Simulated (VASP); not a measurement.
Output of a VASP run:

File OSZICAR:
```
       N       E                     dE             d eps       ncg     rms          rms(c)
DAV:   1     0.244223409066E+03    0.24422E+03   -0.11937E+04  3550   0.229E+03
DAV:   2     0.869096105848E+01   -0.23553E+03   -0.22233E+03  3736   0.561E+02
DAV:   3    -0.305235284706E+02   -0.39214E+02   -0.38196E+02  3758   0.176E+02
DAV:   4    -0.328481167122E+02   -0.23246E+01   -0.23118E+01  4742   0.457E+01
DAV:   5    -0.328876296649E+02   -0.39513E-01   -0.39434E-01  4086   0.591E+00    0.110E+01
DAV:   6    -0.287293767428E+02    0.41583E+01   -0.13869E+01  5494   0.598E+01    0.360E+00
DAV:   7    -0.288078530922E+02   -0.78476E-01   -0.17343E+00  3722   0.115E+01    0.274E+00
DAV:   8    -0.287829285397E+02    0.24925E-01   -0.27712E-01  5152   0.949E+00    0.790E-01
DAV:   9    -0.287632337764E+02    0.19695E-01   -0.83416E-02  5634   0.627E+00    0.311E-01
DAV:  10    -0.287635925951E+02   -0.35882E-03   -0.78866E-03  3798   0.845E-01    0.121E-01
DAV:  11    -0.287636520676E+02   -0.59473E-04   -0.52316E-04  5772   0.426E-01    0.477E-02
DAV:  12    -0.287636742333E+02   -0.22166E-04   -0.11782E-04  3648   0.985E-02    0.131E-02
DAV:  13    -0.287636742384E+02   -0.51150E-08   -0.31982E-06  4476   0.529E-02
   1 F= -.28763674E+02 E0= -.28763674E+02  d E =-.720065E-11  mag=     0.0000     0.0000    -0.0000
       N       E                     dE             ncg
```

File OUTCAR:
```
------------------------ aborting loop because EDIFF is reached ----------------------------------------
  FORCE on cell =-STRESS in cart. coord.  units (eV):
  Direction    XX          YY          ZZ          XY          YZ          ZX
  --------------------------------------------------------------------------------------
  Total        0.0056120      0.0056120      0.0099601      0.0000000      0.0000000      0.0000000
  in kB        0.2058904      0.2058903      0.3654127      0.0000000      0.0000000      0.0000000
  external PRESSURE =       0.2590644 kB  Pullay stress =       0.0000000 kB
  volume of cell :       43.67
      direct lattice vectors                 reciprocal lattice vectors
     3.145861382  0.000000000  0.000000000     0.317877960  0.183526952  0.000000000
    -1.572930691  2.724395491  0.000000000     0.000000000  0.367053904  0.000000000
     0.000000000  0.000000000  5.095452663     0.000000000  0.000000000  0.196253418
 POSITION                                       TOTAL-FORCE (eV/Angst)
 -----------------------------------------------------------------------------------
      0.00000      0.00000      5.09288         0.000000      0.000000      0.003516
      1.57293      0.90813      2.53362         0.000000      0.000000      0.005018
      1.57293      0.90813      0.57419        -0.000000     -0.000000     -0.011272
      0.00000      0.00000      3.19473         0.000000      0.000000      0.002738
 -----------------------------------------------------------------------------------
    total drift:                               -0.001541      0.000881      0.000837
  FREE ENERGIE OF THE ION-ELECTRON SYSTEM (eV)
  ---------------------------------------------------
  free  energy   TOTEN  =       -28.7636742384 eV

  energy  without entropy=      -28.7636742384  energy(sigma->0) =      -28.76367424

 Ion:    1  E_soc:     -0.0000971

 Ion:    2  E_soc:     -0.0109776

 Ion:    3  E_soc:     -0.0000651

 Ion:    4  E_soc:     -0.0000854
```
(Selected blocks of OUTCAR.)

**POSCAR**
```
AlGaN2
1
    3.1458613819     0.0000000000     0.0000000000
   -1.5729306909     2.7243954913     0.0000000000
    0.0000000000     0.0000000000     5.0954526630
Al Ga N
1 1 2
Direct
  0.0000000000   0.0000000000   0.9994946428
  0.6666670000   0.3333330000   0.4972315592
  0.6666670000   0.3333330000   0.1126866663
  0.0000000000   0.0000000000   0.6269771317
```

Question: Write an INCAR and KPOINTS that could have produced this output.

Answer: One answer among several that fit: the input of the run itself, PBEsol GGA with spin-orbit coupling, plane waves, VASP's PBE PAW potentials (set 64).

### INCAR
```
# general
SYSTEM     = AlGaN2
PREC       = Accurate
ENCUT      = 520   # plane-wave cut-off (eV)
LREAL      = .FALSE.   # projection in real space or not
LASPH      = .TRUE.   # aspherical one-centre terms

# electronic loop
EDIFF      = 1E-6   # SCF stop (eV)
NELM       = 100
ALGO       = Normal   # blocked Davidson
LMAXMIX    = 4   # l cut-off of mixed one-centre charges

# smearing
ISMEAR     = 0
SIGMA      = 0.05

# functional
GGA        = PS
GGA_COMPAT = .FALSE.

# spin
MAGMOM     = 0 0 0 0 0 0 0 0 0 0 0 0
LSORBIT    = .TRUE.

# output
LWAVE      = .FALSE.
LCHARG     = .FALSE.
```

### KPOINTS
```
Automatic mesh
0
Gamma
7 7 4
0 0 0
```

### KPOINTS_OPT
```
k-points along high-symmetry lines
5
Line-mode
Reciprocal
  0.000000   0.000000   0.000000 ! GAMMA
  0.500000   0.000000   0.000000 ! M

  0.500000   0.000000   0.000000 ! M
  0.333333   0.333333   0.000000 ! K

  0.333333   0.333333   0.000000 ! K
  0.000000   0.000000   0.000000 ! GAMMA

  0.000000   0.000000   0.000000 ! GAMMA
  0.000000   0.000000   0.500000 ! A

  0.000000   0.000000   0.500000 ! A
  0.500000   0.000000   0.500000 ! L

  0.500000   0.000000   0.500000 ! L
  0.333333   0.333333   0.500000 ! H

  0.333333   0.333333   0.500000 ! H
  0.000000   0.000000   0.500000 ! A

  0.500000   0.000000   0.500000 ! L
  0.500000   0.000000   0.000000 ! M

  0.333333   0.333333   0.500000 ! H
  0.333333   0.333333   0.000000 ! K
```

POTCAR, in this order: Al Ga_d N (PBE.64 set). Program: vasp_ncl.

The structure comes from a computed database's AlGaN2 entry (P3m1); how it stands against other phases isn't given here. It was relaxed first.
